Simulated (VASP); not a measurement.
# Adsorption sites of CO on Ag(111), part 5 of 8

Which site of Ag(111) does CO prefer, and what does it do to the work function?

VASP 6.6.1, plane waves and PAW; the level of theory is named at each step.

So far. Step 6 (The free molecule): Energy at zero smearing: -14.78208 eV. Step 8 (Going on with the relaxation, site ontop): The run ended after 5 ionic steps, 0.001 eV below its first step, once the forces on the free atoms met EDIFFG = -0.03.

### Step 9. Potential and states with the adsorbate, site ontop

Level of this step: PBE; plane waves and PAW (Ag, C, O) (VASP).

A static run like the clean slab's shows how the vacuum level shifts, by charge transfer, by any dipole of the adsorbate and by the slab's own rearrangement.

The input, INCAR:

```
SYSTEM = Ag12CO
PREC = Normal
ENCUT = 440
EDIFF = 1E-06
NELM = 120
ISMEAR = 1
SIGMA = 0.15
LREAL = Auto
ALGO = Fast
GGA = PE
NBANDS = 88
LASPH = .TRUE.
LORBIT = 11
LWAVE = .FALSE.
LCHARG = .FALSE.
KPAR = 4
IDIPOL = 3
LDIPOL = .TRUE.
DIPOL = 0.5 0.5 0.534
LVHAR = .TRUE.
LVACPOTAV = .TRUE.
NEDOS = 1500
```

The input, POSCAR:

```
Ag12CO
1.0
    5.8624623538      0.0000000000      0.0000000000
    2.9312311769      5.0770413271      0.0000000000
    0.0000000000      0.0000000000     19.7866804677
Ag C O
12 1 1
Selective dynamics
Direct
    0.1666666700      0.1666666700      0.3790428600  F F F
    0.6666666700      0.1666666700      0.3790428600  F F F
    0.1666666700      0.6666666700      0.3790428600  F F F
    0.6666666700      0.6666666700      0.3790428600  F F F
    0.8343295947      0.3313408005      0.4976922245  T T T
    0.3333333300      0.3333333300      0.4969064158  T T T
    0.8343295947      0.8343295947      0.4976922245  T T T
    0.3313408005      0.8343295947      0.4976922245  T T T
    0.0000000000      0.0000000000      0.6172159319  T T T
    0.4995318070      0.0009363861      0.6147931245  T T T
    0.0009363861      0.4995318070      0.6147931245  T T T
    0.4995318070      0.4995318070      0.6147931245  T T T
    0.0000000000      0.0000000000      0.7239070046  T T T
    0.0000000000      0.0000000000      0.7821661730  T T T
```

The input, KPOINTS:

```
Automatic mesh
0
Gamma
6 6 1
0 0 0
```

The projector-augmented-wave data sets are Ag, C and O (PBE family, release 64).

Started as:

```sh
> mpirun -np 4 vasp_std
```

The log of the run:

```text
[... set-up lines as in an earlier step ...]
 entering main loop
       N       E                     dE             d eps       ncg     rms          rms(c)
DAV:   1     0.844448817367E+03    0.84445E+03   -0.60067E+04  1248   0.122E+03
DAV:   2    -0.319726801684E+01   -0.84765E+03   -0.80632E+03  1368   0.285E+02
DAV:   3    -0.473044053422E+02   -0.44107E+02   -0.43034E+02  1448   0.603E+01
DAV:   4    -0.482319694028E+02   -0.92756E+00   -0.90838E+00  1312   0.890E+00
DAV:   5    -0.482540602283E+02   -0.22091E-01   -0.22074E-01  1424   0.138E+00    0.172E+01
RMM:   6    -0.451905159281E+02    0.30635E+01   -0.12215E+01  1314   0.130E+01    0.117E+01
RMM:   7    -0.450615721188E+02    0.12894E+00   -0.12320E+00  1337   0.315E+00    0.704E+00
RMM:   8    -0.458588042882E+02   -0.79723E+00   -0.14612E+00  1432   0.308E+00    0.430E+00
RMM:   9    -0.447064242076E+02    0.11524E+01   -0.48720E-01  1397   0.194E+00    0.798E-01
RMM:  10    -0.447016049412E+02    0.48193E-02   -0.40117E-02  1397   0.595E-01    0.217E-01
RMM:  11    -0.447013095741E+02    0.29537E-03   -0.36967E-03  1403   0.197E-01    0.120E-01
RMM:  12    -0.447009692532E+02    0.34032E-03   -0.15149E-03  1402   0.112E-01    0.450E-02
RMM:  13    -0.447009649808E+02    0.42723E-05   -0.38564E-04  1396   0.591E-02    0.245E-02
RMM:  14    -0.447010444923E+02   -0.79511E-04   -0.18004E-04  1427   0.309E-02    0.151E-02
RMM:  15    -0.447011766713E+02   -0.13218E-03   -0.58545E-05  1420   0.171E-02    0.700E-03
RMM:  16    -0.447012414494E+02   -0.64778E-04   -0.20327E-05  1331   0.947E-03    0.345E-03
RMM:  17    -0.447012716419E+02   -0.30192E-04   -0.72602E-06  1112   0.565E-03    0.208E-03
RMM:  18    -0.447012871136E+02   -0.15472E-04   -0.31936E-06  1043   0.348E-03    0.182E-03
RMM:  19    -0.447013104848E+02   -0.23371E-04   -0.13615E-06   973   0.233E-03    0.132E-03
RMM:  20    -0.447013272211E+02   -0.16736E-04   -0.51627E-07   834   0.147E-03    0.108E-03
RMM:  21    -0.447013397879E+02   -0.12567E-04   -0.22985E-07   630   0.108E-03    0.988E-04
RMM:  22    -0.447013461113E+02   -0.63234E-05   -0.15085E-07   560   0.900E-04    0.924E-04
RMM:  23    -0.447013469449E+02   -0.83363E-06   -0.23496E-08   359   0.638E-04
 [... a notice as in an earlier step ...]

   1 F= -.44701347E+02 E0= -.44698817E+02  d E =-.759064E-02
```

Wall time 46 s (4 MPI ranks of Intel Xeon 6975P-C (Granite Rapids), shared host); peak memory 1.7 GiB; 2.7 min of CPU time.

From OUTCAR (step 9):

```text
   NELECT =     142.0000    total number of electrons

 dipolmoment           0.000000      0.000000     -0.018697 electrons x Angstroem

 E-fermi :   0.3934

 k-point     1 :       0.0000    0.0000    0.0000
  band No.  band energies     occupation
    ...
     64      -2.3345      2.00000
     65      -2.3207      2.00000
     66      -2.3207      2.00000
     67      -2.2960      2.00000
     68      -0.3503      2.00000
     69       0.5087      0.03703
     70       0.5087      0.03686
     71       0.7358     -0.00579
     72       1.2505     -0.00000
     73       1.2506     -0.00000
    ...

  Total       -0.5713790     -0.5713790      0.3701203      0.0000000      0.0000000      0.0000000
  in kB       -1.5544300     -1.5544300      1.0069081      0.0000000      0.0000000      0.0000000
  external PRESSURE =      -0.7006507 kB  Pullay stress =       0.0000000 kB

 POSITION                                       TOTAL-FORCE (eV/Angst)
 -----------------------------------------------------------------------------------
      1.46562      0.84617      7.50000        -0.024927     -0.014392     -0.058934
      4.39685      0.84617      7.50000         0.024927     -0.014392     -0.058934
      2.93123      3.38469      7.50000        -0.000000      0.028784     -0.058934
      5.86246      3.38469      7.50000        -0.000000     -0.000000      0.086313
      5.86246      1.68223      9.84768        -0.000000     -0.015709      0.000949
      2.93123      1.69235      9.83213        -0.000000     -0.000000      0.005688
      7.33684      4.23593      9.84768         0.013604      0.007854      0.000949
      4.38809      4.23593      9.84768        -0.013604      0.007854      0.000949
      0.00000      0.00000     12.21265        -0.000000     -0.000000      0.024598
      2.93123      0.00475     12.16472        -0.000000     -0.007604      0.008289
      1.46973      2.53614     12.16472        -0.006585      0.003802      0.008289
      4.39273      2.53614     12.16472         0.006585      0.003802      0.008289
      0.00000      0.00000     14.32372        -0.000000     -0.000000      0.014782
      0.00000      0.00000     15.47647        -0.000000     -0.000000      0.017707
 -----------------------------------------------------------------------------------
    total drift:                               -0.000177     -0.000102      0.039741

  FREE ENERGIE OF THE ION-ELECTRON SYSTEM (eV)
  ---------------------------------------------------
  free  energy   TOTEN  =       -44.7013469449 eV

  energy  without entropy=      -44.6937563029  energy(sigma->0) =      -44.69881673

 vacuum level on the upper side and lower side of the slab         4.725         4.837

[... 7 parts as in an earlier step ...]

[... 10 further parts left out ...]
```

Numbers from this step:

```yaml
electronic_cycles: 23
fermi_energy: 0.3934 eV
dipole_moment: 0, 0, -0.01870 e·Å
vacuum_levels: 4.725, 4.837 eV
work_functions_of_the_upper_and_lower_face: 4.332, 4.444 eV
```

The planar average of the electrostatic potential oscillates, so the rows of the table below give means over windows of 1 Å about each position, cut where the curve ends. Its maxima inside the range that stand out by 2 % of the span (Å: eV): 8.7: 1.02, 11.0: 0.989, 13.6: 2.58, 14.9: 2.30. Its minima: 7.5: -17.3, 9.8: -17.4, 12.2: -17.4, 14.4: 1.03, 15.4: 1.49.

Zero at the Fermi level. Planar average of the electrostatic potential against height; means over each step:

height (Å), planar average of the electrostatic potential (eV) and a bar from the least value:
```
        0        4.3 ##############################
        1        4.4 ##############################
        2        4.4 ##############################
        3        4.4 ##############################
        4        4.4 ##############################
        5        4.3 ##############################
        6        3.2 ############################
        7       -9.4 ########
        8       -9.5 ########
        9       -3.8 #################
       10      -14.3 
       11       -1.4 #####################
       12      -14.0 
       13       -3.7 #################
       14        1.7 ##########################
       15        1.7 ##########################
       16        3.1 ############################
       17        4.3 ##############################
       18        4.3 ##############################
       19        4.3 ##############################
```

Density of states in the PAW spheres, an atom over height of the layer and energy from the Fermi level.

Values in states/eV, 22 rows by 5 columns, each cell a mean:
```
 0.06  0.06  0.06  0.03  0.03
 0.26  0.30  0.27  0.11  0.09
 0.26  0.23  0.28  0.05  0.06
 0.07  0.04  0.07  0.03  0.02
 0.10  0.11  0.11  0.02  0.02
 0.25  0.30  0.24  0.04  0.02
 0.09  0.12  0.10  0.01  0.01
 0.13  0.18  0.21  0.07  0.03
 1.67  1.68  1.36  0.07  0.03
 3.55  3.79  3.02  0.05  0.02
 4.08  2.70  3.44  0.05  0.03
 3.79  1.88  3.49  0.03  0.04
 3.47  3.05  3.26  0.03  0.05
 2.80  3.29  3.18  0.04  0.09
 2.07  1.92  2.05  0.02  0.09
 1.96  3.45  2.30  0.04  0.06
 0.74  2.16  1.45  0.02  0.04
 0.04  0.12  0.07  0.01  0.00
 0.03  0.08  0.04  0.02  0.01
 0.00  0.01  0.00 -0.01 -0.02
 0.00  0.02  0.31  2.04  4.02
 0.00  0.01  0.09  1.00  2.46
```
Columns: height of the layer (Å) from 7.5 to 15.5 (not evenly spaced); rows upwards: energy from the Fermi level (eV) from -7.9 to 0.5.

Force by atom:

| atom | x (eV/Å) | y (eV/Å) | z (eV/Å) | size |
| --- | --- | --- | --- | --- |
| Ag1 | -0.0249 | -0.0144 | -0.0589 | 0.0656 |
| Ag2 | 0.0249 | -0.0144 | -0.0589 | 0.0656 |
| Ag3 | 0.0000 | 0.0288 | -0.0589 | 0.0656 |
| Ag4 | 0.0000 | 0.0000 | 0.0863 | 0.0863 |
| Ag5 | 0.0000 | -0.0157 | 0.0009 | 0.0157 |
| Ag6 | 0.0000 | 0.0000 | 0.0057 | 0.0057 |
| Ag7 | 0.0136 | 0.0079 | 0.0009 | 0.0157 |
| Ag8 | -0.0136 | 0.0079 | 0.0009 | 0.0157 |
| Ag9 | 0.0000 | 0.0000 | 0.0246 | 0.0246 |
| Ag10 | 0.0000 | -0.0076 | 0.0083 | 0.0112 |
| Ag11 | -0.0066 | 0.0038 | 0.0083 | 0.0112 |
| Ag12 | 0.0066 | 0.0038 | 0.0083 | 0.0112 |
| C13 | 0.0000 | 0.0000 | 0.0148 | 0.0148 |
| O14 | 0.0000 | 0.0000 | 0.0177 | 0.0177 |

The map of layer states is cut here 0.5 eV above the Fermi level, so it leaves out the states above that.

At the end the adsorbate's closest contact with the slab is C-Ag at 2.11 Å, nearly straight above the slab's atom, and its lowest atom lies 2.11 Å above the highest atom of the slab.

The vacuum level lies 4.33 eV above the Fermi level at the upper face; the two faces differ by 0.11 eV, the step that the slab's dipole of -0.019 e·Å makes.

The program warns that it found no field-free vacuum at its default tolerance, so these levels carry more doubt.

On this mesh the fine structure of the density of states is sampling noise, and high empty states may be cut by the number of bands.

### Step 10. Relaxing the adsorbate

The input, INCAR:

```
SYSTEM = Ag12CO
PREC = Normal
ENCUT = 440
EDIFF = 1E-05
NELM = 120
ISMEAR = 1
SIGMA = 0.15
LREAL = Auto
ALGO = Fast
GGA = PE
NBANDS = 88
LASPH = .TRUE.
LORBIT = 11
LWAVE = .FALSE.
LCHARG = .FALSE.
KPAR = 4
IBRION = 2
NSW = 50
ISIF = 2
EDIFFG = -0.03
POTIM = 0.4
MAXMIX = 40
IDIPOL = 3
LDIPOL = .TRUE.
DIPOL = 0.5 0.5 0.53
```

The input, POSCAR:

```
Ag12CO
1.0
    5.8624623538      0.0000000000      0.0000000000
    2.9312311769      5.0770413271      0.0000000000
    0.0000000000      0.0000000000     19.7866804677
Ag C O
12 1 1
Selective dynamics
Direct
    0.1666666700      0.1666666700      0.3790428600  F F F
    0.6666666700      0.1666666700      0.3790428600  F F F
    0.1666666700      0.6666666700      0.3790428600  F F F
    0.6666666700      0.6666666700      0.3790428600  F F F
    0.8333333300      0.3333333300      0.4985400900  T T T
    0.3333333300      0.3333333300      0.4985400900  T T T
    0.8333333300      0.8333333300      0.4985400900  T T T
    0.3333333300      0.8333333300      0.4985400900  T T T
    0.0000000000      0.0000000000      0.6181427100  T T T
    0.5000000000      0.0000000000      0.6181427100  T T T
    0.0000000000      0.5000000000      0.6181427100  T T T
    0.5000000000      0.5000000000      0.6181427100  T T T
    0.2500000000      0.0000000000      0.6888973700  T T T
    0.2500000000      0.0000000000      0.7470172800  T T T
```

KPOINTS is that of step 9.

Started as:

```sh
> mpirun -np 4 vasp_std
```

The log of the run:

```text
[... set-up lines as in an earlier step ...]
 entering main loop
       N       E                     dE             d eps       ncg     rms          rms(c)
DAV:   1     0.854489041883E+03    0.85449E+03   -0.60178E+04  2304   0.123E+03
DAV:   2    -0.148734494520E+01   -0.85598E+03   -0.80891E+03  2504   0.287E+02
DAV:   3    -0.477943105040E+02   -0.46307E+02   -0.44802E+02  2680   0.616E+01
DAV:   4    -0.489242953787E+02   -0.11300E+01   -0.11083E+01  2512   0.971E+00
[...]
RMM:  21    -0.444618467515E+02   -0.17967E-04   -0.41765E-07   584   0.239E-03    0.106E-03
RMM:  22    -0.444618575739E+02   -0.10822E-04   -0.25858E-07   547   0.232E-03    0.106E-03
RMM:  23    -0.444618604284E+02   -0.28544E-05   -0.71770E-08   397   0.205E-03
   1 F= -.44461860E+02 E0= -.44464849E+02  d E =-.444619E+02
[... from here on, the cycles between the ionic steps are left out ...]
   2 F= -.44134735E+02 E0= -.44136964E+02  d E =0.327125E+00
   5 F= -.44687364E+02 E0= -.44689402E+02  d E =-.161392E+00
   9 F= -.44694535E+02 E0= -.44696471E+02  d E =-.106372E-02
  13 F= -.44707984E+02 E0= -.44709658E+02  d E =-.145132E-01
  17 F= -.44712194E+02 E0= -.44713590E+02  d E =-.420938E-02
  21 F= -.44717735E+02 E0= -.44718860E+02  d E =-.929996E-03
  25 F= -.44722187E+02 E0= -.44722974E+02  d E =-.538187E-02
  29 F= -.44725026E+02 E0= -.44725658E+02  d E =-.283917E-02
  33 F= -.44725627E+02 E0= -.44726237E+02  d E =-.578707E-03
  37 F= -.44729717E+02 E0= -.44730153E+02  d E =-.439743E-03
  41 F= -.44730512E+02 E0= -.44730909E+02  d E =-.347821E-03
  45 F= -.44732771E+02 E0= -.44732999E+02  d E =-.565459E-03
  49 F= -.44733914E+02 E0= -.44734036E+02  d E =-.282539E-03
  50 F= -.44733918E+02 E0= -.44734044E+02  d E =-.286907E-03
[...]
```

Wall time 17 min (4 MPI ranks); peak memory 2.3 GiB.

From OUTCAR (step 10):

```text
 dipolmoment           0.000000      0.000000      0.085155 electrons x Angstroem

 k-point     1 :       0.0000    0.0000    0.0000
  band No.  band energies     occupation
    ...
     65      -2.5173      2.00000
     66      -2.5048      2.00000
     67      -2.4962      2.00000
     68      -0.5993      2.00000
     69       0.2850      1.08217
     70       0.5549     -0.03278
     71       0.5739     -0.02329
     72       1.0224     -0.00000
     73       1.0621     -0.00000
     74       1.3415     -0.00000
    ...

  Total       -1.4826829     -0.2316411      0.5451342      0.0000000      0.0039195      0.0000000
  in kB       -4.0336217     -0.6301768      1.4830314      0.0000000      0.0106629      0.0000000
  external PRESSURE =      -1.0602557 kB  Pullay stress =       0.0000000 kB

 POSITION                                       TOTAL-FORCE (eV/Angst)
 -----------------------------------------------------------------------------------
      1.46562      0.84617      7.50000        -0.000000     -0.034377     -0.049164
      4.39685      0.84617      7.50000        -0.000000     -0.021479     -0.037180
      2.93123      3.38469      7.50000         0.007008      0.034907     -0.022882
      5.86246      3.38469      7.50000        -0.007008      0.034907     -0.022882
      5.86786      1.68973      9.84739         0.003240      0.000234      0.002218
      2.92584      1.68973      9.84739        -0.003240      0.000234      0.002218
      7.32808      4.24068      9.87485         0.000000      0.005851     -0.003326
      4.39685      4.24264      9.82131        -0.000000     -0.014235     -0.007162
      8.75583      5.06695     12.22608        -0.018804      0.003338      0.016520
      5.90032      5.06695     12.22608         0.018804      0.003338      0.016520
      7.32808      2.56140     12.19085        -0.000000     -0.013681      0.028658
      4.39685      2.50179     12.16235        -0.000000     -0.002910      0.032714
      4.39685      5.07462     13.83905         0.000000      0.008028      0.064884
      1.46562      0.00404     15.00712        -0.000000     -0.004156     -0.021138
 -----------------------------------------------------------------------------------
    total drift:                               -0.000127     -0.007724      0.069043

  FREE ENERGIE OF THE ION-ELECTRON SYSTEM (eV)
  ---------------------------------------------------
  free  energy   TOTEN  =       -44.7339182595 eV

  energy  without entropy=      -44.7342940386  energy(sigma->0) =      -44.73404352

 vacuum level on the upper side and lower side of the slab         4.997         4.491

[... 4 parts as in an earlier step ...]

[... 15 further parts left out ...]
[key lines of the parts left out:]
E-fermi :   0.2923
```

CONTCAR:

```
Ag12CO
   1.00000000000000
     5.8624623537999998    0.0000000000000000    0.0000000000000000
     2.9312311768999999    5.0770413270999999    0.0000000000000000
     0.0000000000000000    0.0000000000000000   19.7866804676999983
  Ag              C               O
    12     1     1
Selective dynamics
Direct
     0.1666666699999979    0.1666666699999979    0.3790428599999984   F   F   F
     0.6666666699999979    0.1666666699999979    0.3790428599999984   F   F   F
     0.1666666699999979    0.6666666699999979    0.3790428599999984   F   F   F
     0.6666666699999979    0.6666666699999979    0.3790428599999984   F   F   F
     0.8345114075113077    0.3328176527874643    0.4976779455880869   T   T   T
     0.3326709297012345    0.3328176527874643    0.4976779455880869   T   T   T
     0.8323673307042229    0.8352653285915610    0.4990657312266140   T   T   T
     0.3321740999255600    0.8356517901488864    0.4963595166893685   T   T   T
     0.9945355488050751    0.9980121888132684    0.6178942806000720   T   T   T
     0.5074522623816562    0.9980121888132684    0.6178942806000720   T   T   T
     0.9977471213249712    0.5045057573500569    0.6161137519047539   T   T   T
     0.5036173268113017    0.4927653463773971    0.6146734815975672   T   T   T
     0.2502384942212507    0.9995230115574987    0.6994125401312087   T   T   T
     0.2496020892398556    0.0007958215202888    0.7584453748302593   T   T   T
```

Relaxation path (22 of 50):

| step | energy less that of the first step (eV) | largest force (eV/Å) |
| --- | --- | --- |
| 1 | 0.0000 | 2.8457 |
| 3 | -0.0641 | 2.4548 |
| 6 | -0.2256 | 0.3076 |
| 8 | -0.2316 | 0.9788 |
| 10 | -0.2356 | 0.8287 |
| 13 | -0.2461 | 0.3476 |
| 15 | -0.2492 | 0.3072 |
| 17 | -0.2503 | 0.6057 |
| 20 | -0.2549 | 0.2264 |
| 22 | -0.2578 | 0.2046 |
| 24 | -0.2595 | 0.7916 |
| 27 | -0.2622 | 0.2653 |
| 29 | -0.2632 | 0.1090 |
| 31 | -0.2632 | 0.1127 |
| 34 | -0.2646 | 0.0953 |
| 36 | -0.2674 | 0.2394 |
| 38 | -0.2683 | 0.1906 |
| 41 | -0.2687 | 0.1704 |
| 43 | -0.2703 | 0.2478 |
| 45 | -0.2709 | 0.0922 |
| 48 | -0.2718 | 0.2045 |
| 50 | -0.2721 | 0.0654 |

The atoms that moved most (Å):

| atom | dx | dy | dz | length |
| --- | --- | --- | --- | --- |
| O14 | 0.000 | 0.004 | 0.226 | 0.226 |
| C13 | 0.000 | -0.002 | 0.208 | 0.208 |
| Ag12 | 0.000 | -0.037 | -0.069 | 0.078 |
| Ag11 | 0.000 | 0.023 | -0.040 | 0.046 |
| Ag8 | 0.000 | 0.012 | -0.043 | 0.045 |
| Ag10 | 0.038 | -0.010 | -0.005 | 0.039 |
| Ag9 | -0.038 | -0.010 | -0.005 | 0.039 |
| Ag5 | 0.005 | -0.003 | -0.017 | 0.018 |

Final coordinates:

```
Ag C O
1.0
     5.86246    0.00000    0.00000
     2.93123    5.07704    0.00000
     0.00000    0.00000   19.78668
Ag C O
12 1 1
Direct
  0.16667 0.16667 0.37904
  0.66667 0.16667 0.37904
  0.16667 0.66667 0.37904
  0.66667 0.66667 0.37904
  0.83451 0.33282 0.49768
  0.33267 0.33282 0.49768
  0.83237 0.83527 0.49907
  0.33217 0.83565 0.49636
  0.99454 0.99801 0.61789
  0.50745 0.99801 0.61789
  0.99775 0.50451 0.61611
  0.50362 0.49277 0.61467
  0.25024 0.99952 0.69941
  0.24960 0.00080 0.75845
```

The run used up its steps with a largest force of 0.07 eV/Å at its last finished step, so it is continued.

[end of part 5 of 8]

[Lines on the potential files, build, host, timing and source positions are cut from VASP's logs without a mark.]

[Logs are printed without paths, hosts, clocks, repeated set-up lines and the standing remarks that a program may print on its own settings, such as how far it seeks lower states.]

[Hosts, paths, dates, database ids (printed as entryN), source tags and the programs' standing remarks are cut or masked in the printed files.]

[Runs that stopped without an error message from VASP are left out.]

[In band tables of VASP the shares of atoms and orbitals are scaled to a sum of 1 inside the atoms' spheres.]
